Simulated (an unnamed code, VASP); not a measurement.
**NiSe2 (1T-NiSe2, 1 layer): VASP beside the unnamed code**

Aim: how closely do two programs agree when they are given the same cell, functional and k mesh? Of the first pair: The structure shown is the start of the unnamed-code relaxation below; VASP solves that cell, so the two are compared at the walk's first step.

Calculated with the unnamed code; plane waves, with VASP 6.6.1 beside it; PBE.

## 1. Starting point

The cell holds 3 atoms: 2 Se and 1 Ni. Cell: a = 3.550 Å, b = 3.550 Å, c = 19.241 Å, α = 90.0°, β = 90.0°, γ = 120.0°. Vacuum lies along c.

As a file:

```cif
data_structure
_symmetry_space_group_name_H-M 'P 1'
_symmetry_Int_Tables_number 1
_cell_length_a 3.5500
_cell_length_b 3.5500
_cell_length_c 19.2415
_cell_angle_alpha 90.000
_cell_angle_beta 90.000
_cell_angle_gamma 120.000
_cell_volume 210.00
loop_
_atom_site_label
_atom_site_type_symbol
_atom_site_fract_x
_atom_site_fract_y
_atom_site_fract_z
_atom_site_occupancy
Se1 Se 0.66667 0.33333 0.44175 1
Se2 Se 0.33333 0.66667 0.55825 1
Ni3 Ni 0.00000 0.00000 0.50000 1
```

## 2. The unnamed code: relaxation, PBE

The unnamed code runs on its default PAW (the set named soft_2) files.

The two programs are compared at the cell with which this relaxation starts, whose forces are those of its first step.

The input, input.yaml:

```yaml
crystal:
  lattice:
    - [3.55, 0.0, 0.0]
    - [-1.775, 3.0743901834, 0.0]
    - [0.0, 0.0, 19.2414840322]
  atoms:
    - { symbol: Se, position: [0.6666666667, 0.3333333333, 0.4417538681] }
    - { symbol: Ni, position: [0.0, 0.0, 0.5] }
    - { symbol: Se, position: [0.3333333333, 0.6666666667, 0.5582461319] }
kpoints:
  mp_grid: { grid: [12, 12, 1] }
hamiltonian:
  xc: pbe
scf:
  occupations: { method: fermi_dirac, width: 0.05 }
  convergence: { dr2_threshold: 1.0e-08 }
efield:
  axis: 3
  dipole_correction: true
  ramp_position: 0.97
  ramp_width: 0.04
relax:
  f_tol: 0.01
  cell: { fix: [c, alpha, beta] }
output:
  write_potential: true
  write_density: true
  volumetric_format: npy
```

Run with:

```console
$ dft run input.yaml --threads 4 --pin off --max-ram 8192MiB --backend cpu --events-out ev --progress --plain --runs-dir out
```

Numbers of over 12 decimals in the logs are rounded to 6 here.

What it wrote:

```text
Warning: relax.cell: scf.convergence.dr2_threshold = 1e-8 eV is looser than the 3e-10 eV advised for a relaxation that steers and ends on the stress (1e-10 eV for each atom of the cell: 3). What an SCF threshold leaves in a stress goes as its square root, and in the free energy as the threshold itself, and one threshold admits the most on a small cell: [figures from the program's tests cut] Set scf.convergence.dr2_threshold to 3e-10 eV or tighter. The threshold is an SCF's pass mark: one that does not reach it within its budget of iterations ends unconverged, or closes short of it on a stop that the run arms, and scf.convergence.dr2_threshold's page says what that costs each kind of run
Engine: dft, aarch64-unknown-linux-gnu
Pseudopotentials: kind: paw
Pseudopotential: Se, paw, valence charge 16, recommended cutoff 420 eV (normal), Se.paw
Pseudopotential: Ni, paw, valence charge 18, recommended cutoff 420 eV (normal), Ni.paw
Functional definition: PBE
  parameter kappa = 0.804
  parameter beta = 0.066725
  exchange = pbe_x(kappa = kappa, mu = beta*pi^2/3)
  correlation = pbe_c(beta = beta)
Crystal: 3 atoms, lattice volume = 210.003 Å³
Basis set: ecut = 420 eV, 4067 PW (Γ), exchange–correlation on 48×48×270 points (8 copies of the dense FFT grid, shifted against one another)
Bands: 30, of which v1, the nominal top of the filled ones, is band 25 counted from 1 (24 counted from 0)
Symmetry: 6 space group operations
k-points: 19 of 144 (time reversal used)
Non-local potential: Se, projectors of the file, l = 0: 2, l = 1: 2, l = 2: 3, l = 3: 1
Non-local potential: Ni, projectors of the file, l = 0: 3, l = 1: 2, l = 2: 3, l = 3: 1
PAW form: soft (Blöchl's): semilocal exchange-correlation on the pseudo side does not see the compensation charge
PAW one-centre angular grid: Se, 590 points (default); XC on 64 Gauss nodes
PAW one-centre angular grid: Ni, 590 points (default); XC on 64 Gauss nodes
Initial density: superposition of atomic densities (neutral atoms: chi_scale 0, normalization atom), corrected by the library's trained network
Initial wavefunctions: pseudopotential atomic-orbital guess
Functional: x = pbe(κ = 0.804, μ = 0.219515), c = pbe(β = 0.066725)
SCF iter   1: F=—  HF=-16778.470826 eV  |F-HF|=—  |Δ(HF+E_count)|=         —  Δρ=4.59e-3  dr2=3.81e-2  ethr=1.77e-3  p=-0.000 e·Å  D=-4.57e-6 V/Å  ΔV_dip=0.00 eV  dr2_dipole=1.53e-7  V_vac-E_F(+/−)=4.96/4.96 eV  ⟨swp⟩=8.1  Hψ=2702  notcnv=0
efield: sawtooth ramp at fractional position 0.9700 (set: `efield.ramp_position`, or a place that a band, a saddle search or an elastic batch's reference lends), width 0.0400; the density the first Hamiltonian is built on has a dipole p = -0.000 e·Å; the dipole correction subtracts the counter field D = -4.57e-6 V/Å, which shifts the + side's vacuum level by +0.00 eV against the − side's; the planar-averaged density in the ramp window peaks in size at 1.4e-5 e/Å³
preconditioner: auto → Resta (q_TF=auto, 2.148 Å⁻¹)  ε∞=2.8  [insulator: Δε(μ)=0.393 eV  Ē_g=8.979 eV  σ=0.050 eV  W_gap=0.96  n_scr=42 (ndim 8)  ℏωp=12.0 eV  f_vac=0.711  D(μ)=0.10/eV (n_scr^D=0)  ε∞_Penn≈2.8  vacuum switching on, ρ_ref=5.8e-3 e/Å³]
SCF iter   2: F=—  HF=-16778.491283 eV  |F-HF|=—  |Δ(HF+E_count)|=   2.05e-2  Δρ=1.32e-2  dr2=2.83e-1  ethr=7.61e-5  p=0.000 e·Å  D=9.64e-5 V/Å  ΔV_dip=-0.00 eV  dr2_dipole=7.60e-7  V_vac-E_F(+/−)=4.98/4.98 eV  ⟨swp⟩=2.9  Hψ=1309  notcnv=0
preconditioner: auto → LDOS  [insulator: Δε(μ)=0.292 eV  Ē_g=9.079 eV  σ=0.050 eV  W_gap=0.90  n_scr=42 (ndim 8)  ℏωp=12.0 eV  f_vac=0.711  D(μ)=0.27/eV (n_scr^D=2)  ε∞_Penn≈2.8  β→1.0]
SCF iter   3: F=—  HF=-16778.467499 eV  |F-HF|=—  |Δ(HF+E_count)|=   2.38e-2  Δρ=2.79e-3  dr2=1.13e-2  ethr=7.61e-5  p=0.000 e·Å  D=4.31e-5 V/Å  ΔV_dip=-0.00 eV  dr2_dipole=4.08e-8  V_vac-E_F(+/−)=4.86/4.86 eV  ⟨swp⟩=3.0  Hψ=1191  notcnv=0
SCF iter   4: F=—  HF=-16778.466115 eV  |F-HF|=—  |Δ(HF+E_count)|=   1.38e-3  Δρ=2.55e-4  dr2=1.01e-4  ethr=2.26e-5  p=-0.000 e·Å  D=-1.46e-5 V/Å  ΔV_dip=0.00 eV  dr2_dipole=2.62e-8  V_vac-E_F(+/−)=4.85/4.85 eV  ⟨swp⟩=2.0  Hψ=896  notcnv=0
SCF iter   5: F=—  HF=-16778.466078 eV  |F-HF|=—  |Δ(HF+E_count)|=   3.74e-5  Δρ=5.11e-5  dr2=1.32e-5  ethr=2.03e-7  p=0.000 e·Å  D=1.31e-6 V/Å  ΔV_dip=-0.00 eV  dr2_dipole=7.22e-9  V_vac-E_F(+/−)=4.85/4.85 eV  ⟨swp⟩=3.0  Hψ=971  notcnv=0
SCF iter   6: F=—  HF=-16778.466094 eV  |F-HF|=—  |Δ(HF+E_count)|=   1.55e-5  Δρ=3.84e-5  dr2=2.98e-6  ethr=2.64e-8  p=-0.000 e·Å  D=-8.09e-6 V/Å  ΔV_dip=0.00 eV  dr2_dipole=1.46e-12  V_vac-E_F(+/−)=4.85/4.85 eV  ⟨swp⟩=2.2  Hψ=757  notcnv=0
[...]
relax step   4: F+E_penalty+E_count = -16778.61394522 eV  Δ(F+E_penalty+E_count) = -4.178e-4 eV  max|allowed force component| = 7.805e-3 eV/Å  Δτ_max = 0.0059 Å  P = +0.010 GPa  Ω = 208.383 Å³  energy of the carried Pulay correction = +6.554e-5 eV  fix = [c, alpha, beta]  reactions: c +0.016 GPa  (8 SCF iters, accepted)
Initial wavefunctions: pseudopotential atomic-orbital guess (no wavefunctions were taken with the density)
iter 1 solved again at ethr=3.74e-7 eV; its pass at ethr=3.10e-3 eV (dr2=1.87e-4 eV) is discarded
SCF iter   1: F=—  HF=-16778.613865 eV  |F-HF|=—  |Δ(HF+E_count)|=         —  Δρ=3.48e-6  dr2=1.12e-8  ethr=3.74e-7  p=-0.000 e·Å  D=-1.88e-5 V/Å  ΔV_dip=0.00 eV  dr2_dipole=4.78e-13  V_vac-E_F(+/−)=4.95/4.95 eV  ⟨swp⟩=3.9  Hψ=4187  notcnv=0
efield: sawtooth ramp at fractional position 0.9700 (set: `efield.ramp_position`, or a place that a band, a saddle search or an elastic batch's reference lends), width 0.0400; the density the first Hamiltonian is built on has a dipole p = -0.000 e·Å; the dipole correction subtracts the counter field D = -1.88e-5 V/Å, which shifts the + side's vacuum level by +0.00 eV against the − side's; the planar-averaged density in the ramp window peaks in size at 1.9e-5 e/Å³
eigensolver tolerance schedule: the retry pair's looser diagonalisation over-reported the residual by 16633.65 of it (diagonalisation noise at an unbounded share of the residual, at the tolerance the schedule requests for it); recorded, not acted on — ethr = c·dr2/N_el stays at c = 1.0e-1
preconditioner: auto → LDOS  [insulator: Δε(μ)=0.241 eV  Ē_g=8.756 eV  σ=0.050 eV  W_gap=0.79  n_scr=30 (ndim 8)  ℏωp=12.1 eV  f_vac=0.699  D(μ)=0.24/eV (n_scr^D=2)  ε∞_Penn≈2.9  β→1.0]
SCF iter   2: F=—  HF=-16778.613893 eV  |F-HF|=—  |Δ(HF+E_count)|=   2.74e-5  Δρ=1.56e-5  dr2=3.01e-7  ethr=2.25e-11  p=-0.000 e·Å  D=-1.83e-5 V/Å  ΔV_dip=0.00 eV  dr2_dipole=4.50e-12  V_vac-E_F(+/−)=4.95/4.95 eV  ⟨swp⟩=4.3  Hψ=1758  notcnv=0
SCF iter   3: F=—  HF=-16778.613893 eV  |F-HF|=—  |Δ(HF+E_count)|=   7.21e-8  Δρ=1.01e-5  dr2=1.92e-7  ethr=2.25e-11  p=-0.000 e·Å  D=-1.87e-5 V/Å  ΔV_dip=0.00 eV  dr2_dipole=2.20e-13  V_vac-E_F(+/−)=4.95/4.95 eV  ⟨swp⟩=3.0  Hψ=1173  notcnv=0
SCF iter   4: F=-16778.613893 eV  HF=-16778.613893 eV  |F-HF|=3.22e-9  |Δ(HF+E_count)|=   2.02e-8  Δρ=6.71e-7  dr2=1.09e-9  ethr=2.00e-11  p=-0.000 e·Å  D=-1.87e-5 V/Å  ΔV_dip=0.00 eV  dr2_dipole=6.30e-14  V_vac-E_F(+/−)=4.95/4.95 eV  ⟨swp⟩=8.7  Hψ=4297  notcnv=0
SCF 5 converged in 4 iterations: F = -16778.613893 eV  dr2 = 1.09e-9
relax step   5: F+E_penalty+E_count = -16778.61389275 eV  Δ(F+E_penalty+E_count) = +5.247e-5 eV  max|allowed force component| = 7.839e-3 eV/Å  Δτ_max = 0.0000 Å  P = +0.009 GPa  Ω = 208.383 Å³  fix = [c, alpha, beta]  reactions: c +0.015 GPa  stress off target by 6.70e-3 GPa on what of the cell is left free  SCF on the basis re-selected at this cell (its energy is not comparable with the rows above)  (4 SCF iters)
basis re-selected at this cell: Δ(F+E_penalty+E_count) = +5.247e-5 eV, ΔP = -0.001 GPa vs the last step (what re-selecting the basis moved, of the pressure what is left beyond the Pulay correction that the steps carried, after the strain that the cell walked since its last selection, with what the two solves' SCF thresholds leave and, on support functions, any second-order correction that the steps lacked; it is no m [...]
WARN: The input density's exchange-correlation potential varies sharply where the density is thin. Do not read a vacuum level from v_tot or v_xc, or from such a field of the output density. On a cell that repeats whose density bears no net charge and no dipole along the vacuum's axis use v_es (v_loc + v_h of the components); under efield.dipole_correction with no amplitude use v_es + v_field, which holds any external [...]
SCF converged after 4 iterations
Free energy (F): -16778.613893 eV
Harris-Foulkes:  -16778.613893 eV  (|F-HF|=3.22e-9)
Internal energy: -16778.611193 eV  (E = F + TS)
E sigma→0 (E₀):  -16778.612543 eV
Entropy (-TS):   -0.002699 eV (-0.900 meV/atom)
Fermi energy:    -0.589775 eV
Dipole field:    D = -0.000018 V/Å  (p = -0.000021 e·Å, saw-weighted, corrected)
Work function:   Φ+ = 4.9499 eV   Φ− = 4.9496 eV
Levels:          The Fermi level and band energies are counted from a zero that moves with the ramp; work functions are not
--- Per-component energies (eV) ---
  E_band       = -1692.614649
  E_kinetic    = 517.778198
  E_local      = -51936.268470  (includes V_loc(G=0)·N_el)
  E_nonlocal   = -556.346529
  E_hartree    = 25336.791534
  E_xc         = -292.514462
  E_vxc        = -304.769224  (∫ρ·V_xc dr)
  E_paw        = -5451.892731  (= ΣΔE_a)
  E_vpaw       = -86.592515  (= ΣTr[D̂ρ^β])
  E_aug_tail   = -0.000665  (compensation charges beyond the density's cutoff)
  E_efield     = 0.000000  (sawtooth field / dipole correction)
  E_vefield    = 0.000177  (∫n·V_field dr)
  E_ewald      = 15603.841932
  E_smearing   = -0.002699  (= −TS)
  E_closure    = -0.000000  (closes the sum)
  Σ components = -16778.613893   (vs F -16778.613893, Δ=0.00e0)
--- Forces (eV/Å), atoms counted from 1 ---
  atom   1  Se     0.00000000     0.00000000    -0.00783592
  atom   2  Ni     0.00000000     0.00000000    -0.00000374
  atom   3  Se    -0.00000000    -0.00000000     0.00783938
  max |Σ_I F_I| component: 2.82e-7 eV/Å
--- Stress (GPa, compression-positive) ---
        0.006696      -0.000000       0.000000
        0.000000       0.006696      -0.000000
        0.000000       0.000000       0.015061
  P = ⅓ Tr σ = 0.0095 GPa (0.095 kbar)
--- Band table (eV; the first three rows and the last of 19) ---
  k-point 0: bands = [... 21 lower, -2.2854, -1.5535, -0.6664, -0.6664, 0.8906, 0.8906, 3.6122, 4.0106, ... 1 higher]
  k-point 1: bands = [... 21 lower, -2.3727, -1.4293, -1.0413, -0.7851, 0.5011, 0.8543, 3.7751, 4.1202, ... 1 higher]
  k-point 2: bands = [... 21 lower, -2.6241, -1.6578, -1.1194, -1.1166, -0.2600, 0.7902, 4.1446, 4.3876, ... 1 higher]
  k-point 18: bands = [... 21 lower, -3.6662, -2.9500, -2.3078, -2.3078, -0.1367, -0.1367, 5.4082, 7.0746, ... 1 higher]
--- Relaxed structure (4 steps of the walk, 4 accepted, 1 SCFs on fresh bases) ---
  F+E_penalty+E_count = -16778.61389275 eV   max|allowed force component| = 7.839e-3 eV/Å   (the final SCF, on the basis selected at the relaxed cell)
  cell:  # Å, volume = 208.3831 Å³
    - [3.536280, -5.077500794409477e-19, 0]
    - [-1.768140, 3.062508, 0]
    - [0, 0, 19.2414840322]
  atoms:
    - { symbol: Se, position: [0.666667, 0.333333, 0.435450] }
    - { symbol: Ni, position: [0, 0, 0.500000] }
    - { symbol: Se, position: [0.333333, 0.666667, 0.564550] }
```

The job ended after 14 s (4 threads of Arm Neoverse V2, shared host; peak memory 0.52 GiB).

The column dr2 measures how far the density is from self-consistency, as an energy; F and HF (Harris–Foulkes) agree once it is small.

## 3. VASP: single point, PBE, start cell, pair 1

The same cell, functional, mesh and smearing now go to VASP, with its own data sets.

Lines of VASP's logs that name or quote its potential files are left out.

The input, INCAR:

```
SYSTEM = NiSe2
PREC = Accurate
ENCUT = 520
EDIFF = 1E-06
NELM = 120
ISMEAR = -1
SIGMA = 0.05
LREAL = .FALSE.
ALGO = Normal
GGA = PE
NBANDS = 17
LASPH = .TRUE.
LORBIT = 11
LWAVE = .FALSE.
LCHARG = .FALSE.
ISIF = 2
LDIPOL = .TRUE.
IDIPOL = 3
DIPOL = 0.5 0.5 0.5
LVHAR = .TRUE.
GGA_COMPAT = .FALSE.
EFERMI = MIDGAP
NELMDL = -8
```

The input, POSCAR:

```
NiSe2
1.0
    3.5500000000      0.0000000000      0.0000000000
   -1.7750000000      3.0743900000      0.0000000000
    0.0000000000      0.0000000000     19.2414840000
Se Ni
2 1
Direct
    0.6666667209      0.3333334418      0.4417538689
    0.3333332791      0.6666665582      0.5582461311
    0.0000000000      0.0000000000      0.5000000000
```

The input, KPOINTS:

```
Automatic mesh
0
Gamma
12 12 1
0 0 0
```

The projector-augmented-wave data sets are Se and Ni (PBE family, release 64).

Run with:

```console
$ mpirun -np 1 vasp_std
```

What it wrote:

```text
[banner, memory and clock lines left out]
running    1 mpi-ranks, on    1 nodes
 distrk:  each k-point on    1 cores,    1 groups
 distr:  one band on    1 cores,    1 groups

 POSCAR found type information on POSCAR SeNi
 POSCAR found :  2 types and       3 ions
 LDA part: xc-table for (Slater+PW92), standard interpolation
 POSCAR, INCAR and KPOINTS ok, starting setup
 FFT: planning ... GRIDC
 FFT: planning ... GRID_SOFT
 FFT: planning ... GRID
 WAVECAR not read
 entering main loop
       N       E                     dE             d eps       ncg     rms          rms(c)
DAV:   1     0.151830653168E+03    0.15183E+03   -0.78524E+03   646   0.989E+02
DAV:   2     0.289018083692E+01   -0.14894E+03   -0.14354E+03   858   0.219E+02
DAV:   3    -0.145317444888E+02   -0.17422E+02   -0.17099E+02   767   0.813E+01
DAV:   4    -0.150167689261E+02   -0.48502E+00   -0.48418E+00   872   0.157E+01
DAV:   5    -0.150242666414E+02   -0.74977E-02   -0.74971E-02   902   0.173E+00
DAV:   6    -0.150244482366E+02   -0.18160E-03   -0.18159E-03   937   0.238E-01
DAV:   7    -0.150244543175E+02   -0.60809E-05   -0.60808E-05   952   0.338E-02
DAV:   8    -0.150244543445E+02   -0.27002E-07   -0.26970E-07   752   0.294E-03    0.160E+01
DAV:   9    -0.218828312684E+02   -0.68584E+01   -0.63528E+01   669   0.162E+02    0.303E+01
DAV:  10    -0.147137373764E+02    0.71691E+01   -0.94719E+00   810   0.675E+01    0.120E+01
DAV:  11    -0.132501737479E+02    0.14636E+01   -0.10296E+01   893   0.712E+01    0.594E+00
DAV:  12    -0.130501979805E+02    0.19998E+00   -0.22219E+00   810   0.230E+01    0.100E+00
DAV:  13    -0.130532968843E+02   -0.30989E-02   -0.10181E-01   771   0.236E+00    0.794E-01
DAV:  14    -0.130485455673E+02    0.47513E-02   -0.10895E-02   867   0.146E+00    0.338E-01
[...]
DAV:  20    -0.130479223417E+02   -0.35161E-04   -0.50290E-06   651   0.263E-02    0.368E-03
DAV:  21    -0.130479393380E+02   -0.16996E-04   -0.28963E-06   579   0.184E-02    0.332E-03
DAV:  22    -0.130479432772E+02   -0.39393E-05   -0.61983E-07   672   0.839E-03    0.253E-03
DAV:  23    -0.130479462363E+02   -0.29591E-05   -0.82256E-07   608   0.795E-03    0.635E-04
DAV:  24    -0.130479491889E+02   -0.29526E-05   -0.10399E-07   633   0.212E-03    0.409E-04
DAV:  25    -0.130479520966E+02   -0.29077E-05   -0.98920E-08   596   0.126E-03    0.233E-04
DAV:  26    -0.130479534902E+02   -0.13936E-05   -0.69775E-08   595   0.244E-03    0.505E-04
DAV:  27    -0.130479541350E+02   -0.64479E-06   -0.33699E-08   591   0.159E-03
   1 F= -.13047954E+02 E0= -.13046932E+02  d E =-.204420E-02
```

[end of part 1 of 2]

[Lines on the potential files, build, host, timing and source positions are cut from VASP's logs without a mark.]

[Logs are printed without paths, hosts, clocks, repeated set-up lines and the standing remarks that a program may print on its own settings, such as how far it seeks lower states.]

[Hosts, paths, dates, database ids (printed as entryN), source tags and the programs' standing remarks are cut or masked in the printed files.]

[VASP runs that did not converge can be left out without a line of their own.]
